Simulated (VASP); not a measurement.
Data:

```xyz
4
Lattice="0.0246 3.8072 3.8072 3.8318 0.0000 3.8318 1.9159 1.9159 0.0000" Properties=species:S:1:pos:R:3 pbc="T T T"
Rh     1.9405     5.7230     3.8072
Rh     3.8564     5.7230     5.7230
Pd     3.8441     1.9036     5.7354
Pd     3.8441     3.8195     3.8195
```

Level of theory: PBEsol GGA, VASP's PBE PAW potentials (set 64) (plane waves; VASP). Numerical set-up: 400 eV cut-off, 8×8×15 Γ-centred mesh, tetrahedra with Blöchl corrections, potentials Rh_pv Pd.

The cores are frozen, which limits the accuracy of field gradients.

Task: Give the principal components of the electric field gradient (V/Å²) and the asymmetry η at each nucleus.

Result: 
```csv
atom,Vxx,Vyy,Vzz,η
Rh1,6.5,5.6,-12.1,0.07
Rh2,6.5,5.6,-12.1,0.07
Pd3,-14.2,-13.6,27.8,0.02
Pd4,-14.2,-13.6,27.8,0.02
```

The structure was generated: Pd2Rh2 was put into an ordered model structure (R-3m), which need not be its known phase. It was relaxed first. Each nucleus lies on a threefold axis, so by symmetry Vxx = Vyy and η = 0. The small η and the split between Vxx and Vyy in the table are numerical artefacts: the cell and its 8×8×15 mesh don't keep the threefold symmetry.
